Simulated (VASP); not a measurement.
# Be12N in VASP: a series of runs, part 2 of 2

VASP 6.6.1. The steps go on from the part before.

## Step 4: Single point, PBE

INCAR reads:

```
PREC = Accurate
ENCUT = 520
EDIFF = 1E-6
ISMEAR = -1
SIGMA = 0.1
LREAL = F
LASPH = T
NELM = 100
ALGO = Fast
ISIF = 2
LWAVE = F
LCHARG = F
GGA = PE
NBANDS = 26
```

KPOINTS reads:

```
Automatic mesh
0
Gamma
  6 6 1
```

POSCAR reads:

```
Be12N
1.0
    4.5800000000      0.0000000000      0.0000000000
    2.2900000000      3.9663960000      0.0000000000
    0.0000000000      0.0000000000     15.5884300000
Be N
12 1
Direct
    0.0000000000      0.0000000000      0.0641500780
    0.5000000000      0.0000000000      0.0641500780
    0.0000000000      0.5000000000      0.0641500780
    0.5000000000      0.5000000000      0.0641500780
   -0.1650248594      0.3300104175      0.1776529131
    0.3336536314      0.3326049643      0.1935627257
   -0.1648851196      0.8352711126      0.1779846976
    0.3295985507      0.8352378330      0.1779426151
   -0.0006343591      0.0015543077      0.2859976919
    0.5047860878     -0.0093359312      0.3093834979
   -0.0077464690      0.5048462130      0.3091341463
    0.5029645789      0.5045835060      0.3091753307
    0.6677668596      0.6642387699      0.3691296045
```

Potentials or basis: VASP PAW PBE potentials, release 64 (Be, N).

Launch:

```console
> cat potpaw_PBE.64/Be/POTCAR potpaw_PBE.64/N/POTCAR > POTCAR
> mpirun -np 1 vasp_std > vasp.out
```

OUTCAR:

```text
PREC = Accurate
   ENCUT = 520
   EDIFF = 1E-6
   ISMEAR = -1
   LREAL = F
   LASPH = T
   NELM = 100
   ISIF = 2
   GGA = PE

 ion  position               nearest neighbor table
   1  0.000  0.000  0.064-   5 2.20   8 2.20   7 2.20   3 2.29   3 2.29   4 2.29   4 2.29   2 2.29
                             2 2.29
   2  0.500  0.000  0.064-   8 2.22   7 2.22   4 2.29   3 2.29   4 2.29   3 2.29   1 2.29   1 2.29

   3  0.000  0.500  0.064-   5 2.21   7 2.22   1 2.29   1 2.29   2 2.29   2 2.29   4 2.29   4 2.29
[... 15 lines left out ...]
  11  0.992  0.505  0.309-  13 1.59  10 2.23  12 2.24   6 2.25   9 2.32   9 2.32  12 2.34  10 2.35

  12  0.503  0.505  0.309-  13 1.59  10 2.23  11 2.24   6 2.25   9 2.32   9 2.32  11 2.34  10 2.35

  13  0.668  0.664  0.369-  12 1.59  11 1.59  10 1.59

  LATTYP: Found a hexagonal cell.
 ALAT       =     4.5799996975
 C/A-ratio  =     3.4035875611

  Lattice vectors:

 A1 = (  -2.2900000000,  -3.9663960000,   0.0000000000)
 A2 = (   4.5800000000,   0.0000000000,   0.0000000000)
 A3 = (   0.0000000000,   0.0000000000,  15.5884300000)

Analysis of symmetry for initial positions (statically):
=====================================================================
 Subroutine PRICEL returns:
 Original cell was already a primitive cell.

 Routine SETGRP: Setting up the symmetry group for a
 hexagonal supercell.

 Subroutine GETGRP returns: Found  1 space group operations
 (whereof  1 operations were pure point group operations)
 out of a pool of 24 trial point group operations.

The static configuration has the point symmetry C_1 .

Analysis of symmetry for dynamics (positions and initial velocities):
=====================================================================
 Subroutine PRICEL returns:
 Original cell was already a primitive cell.
[... 154 lines left out ...]
   LEPSILON=     F    determine dielectric tensor
   LRPA    =     F    only Hartree local field effects (RPA)
 non-spin polarized calculation
 RMM-DIIS sequential band-by-band and
  energy-cutoff  :      520.00
  volume of cell :      283.18
 maximum number of plane-waves:      7731
 NGX is ok and might be reduce to    36
   NGX = 17   NGY = 17   NGZ = 57

 number of electron      29.0000000 magnetization

 Free energy of the ion-electron system (eV)
  ---------------------------------------------------
  ext. energy  EPLUGINS =         0.00000000
  ---------------------------------------------------
  free energy    TOTEN  =       -49.21596610 eV

  energy without entropy =      -49.11261003  energy(sigma->0) =      -49.16428807

 E-fermi :  -1.1387     XC(G=0):  -5.1253

 val. band max:       -1.1879044485   @ k =   0.3333   0.1667   0.0000
 cond. band min:      -0.9032216305   @ k =  -0.1667   0.5000   0.0000
 fundamental gap:      0.2846828181
 Fermi energy:        -1.1387119462

 k-point     1 :       0.0000    0.0000    0.0000
  band No.  band energies     occupation
      1     -15.4627      2.00000
      2     -10.7538      2.00000
      3      -8.4397      2.00000
      4      -5.0930      2.00000
      5      -5.0822      2.00000
      6      -4.9627      2.00000
[... 569 lines left out ...]
     25       5.3368      0.00000
     26       6.7012      0.00000

------------------------ aborting loop because EDIFF is reached ----------------------------------------

  FORCE on cell =-STRESS in cart. coord.  units (eV):
  Direction    XX          YY          ZZ          XY          YZ          ZX
  --------------------------------------------------------------------------------------
  -------------------------------------------------------------------------------------
  Total       -5.4209920     -5.5321197      0.1102500      0.0014701      0.0074844     -0.0015301
  in kB      -30.6708223    -31.2995595      0.6237714      0.0083175      0.0423450     -0.0086569
  external PRESSURE =     -20.4488701 kB  Pullay stress =       0.0000000 kB

 VOLUME and BASIS-vectors are now :
 -----------------------------------------------------------------------------
  energy-cutoff  :      520.00
  volume of cell :      283.18
      direct lattice vectors                 reciprocal lattice vectors
     4.580000000  0.000000000  0.000000000     0.218340611 -0.126059022  0.000000000
     2.290000000  3.966396000  0.000000000     0.000000000  0.252118044  0.000000000
     0.000000000  0.000000000 15.588430000     0.000000000  0.000000000  0.064150142

 POSITION                                       TOTAL-FORCE (eV/Angst)
 -----------------------------------------------------------------------------------
      0.00000      0.00000      1.00000        -0.001563     -0.013715     -0.001116
      2.29000      0.00000      1.00000         0.001148      0.380160     -0.009221
      1.14500      1.98320      1.00000         0.341834     -0.182603     -0.020510
      3.43500      1.98320      1.00000        -0.342061     -0.184243     -0.021685
      4.57991      1.30895      2.76933         0.000745      0.003845      0.010319
      2.28980      1.31924      3.01734        -0.000512      0.000914      0.016653
      5.73760      3.31302      2.77450        -0.002640     -0.002178      0.006967
      3.42226      3.31288      2.77385         0.004516     -0.001709      0.008018
      4.58065      0.00616      4.45826        -0.000712     -0.003505      0.021190
      4.58054      3.92937      4.82280        -0.000777      0.030548     -0.014451
      5.70062      2.00242      4.81892         0.023934     -0.018112     -0.013153
      3.45907      2.00138      4.81956        -0.024149     -0.015881     -0.015200
      4.57948      2.63463      5.75415         0.000237      0.006481      0.032188
 -----------------------------------------------------------------------------------
    total drift:                               -0.000001     -0.000023     -0.000262

  FREE ENERGIE OF THE ION-ELECTRON SYSTEM (eV)
  ---------------------------------------------------
  free  energy   TOTEN  =       -49.2159661050 eV

  energy  without entropy=      -49.1126100345  energy(sigma->0) =      -49.16428807
```

OSZICAR:

```text
N       E                     dE             d eps       ncg     rms          rms(c)
DAV:   1     0.102138995656E+03    0.10214E+03   -0.98290E+03  1040   0.825E+02
DAV:   2    -0.388504330141E+02   -0.14099E+03   -0.13368E+03  1486   0.173E+02
DAV:   3    -0.532747105606E+02   -0.14424E+02   -0.13893E+02  1342   0.496E+01
[... 14 lines left out ...]
RMM:  18    -0.492159472907E+02   -0.82045E-04   -0.20006E-05  1151   0.109E-02    0.253E-03
RMM:  19    -0.492159605016E+02   -0.13211E-04   -0.55833E-06  1104   0.696E-03    0.114E-03
RMM:  20    -0.492159634833E+02   -0.29816E-05   -0.15703E-06  1005   0.345E-03    0.340E-04
RMM:  21    -0.492159651475E+02   -0.16642E-05   -0.56943E-07   829   0.197E-03    0.158E-04
RMM:  22    -0.492159661050E+02   -0.95748E-06   -0.20600E-07   665   0.132E-03
   1 F= -.49215966E+02 E0= -.49164288E+02  d E =-.103356E+00
```

stdout:

```text
POSCAR found type information on POSCAR BeN
 POSCAR found :  2 types and      13 ions
 scaLAPACK will be used
 LDA part: xc-table for (Slater+PW92), standard interpolation
 POSCAR, INCAR and KPOINTS ok, starting setup
 FFT: planning ... GRIDC
 FFT: planning ... GRID_SOFT
 FFT: planning ... GRID
 WAVECAR not read
 entering main loop
```

Run time: 2 min. Hardware: 1 thread of Intel Xeon 6975P-C (Granite Rapids), shared host; peak memory 0.44 GiB.

What came out:

* Free energy: -49.2160 eV
* Largest force: 0.389 eV/Å
* Band gap on the k mesh: none (metal or under the smearing width)

Forces on the atoms (eV/Å):
```
Be  -0.002 -0.014 -0.001
Be   0.001  0.380 -0.009
Be   0.342 -0.183 -0.021
Be  -0.342 -0.184 -0.022
Be   0.001  0.004  0.010
Be  -0.001  0.001  0.017
Be  -0.003 -0.002  0.007
Be   0.005 -0.002  0.008
Be  -0.001 -0.004  0.021
Be  -0.001  0.031 -0.014
Be   0.024 -0.018 -0.013
Be  -0.024 -0.016 -0.015
N    0.000  0.006  0.032
```
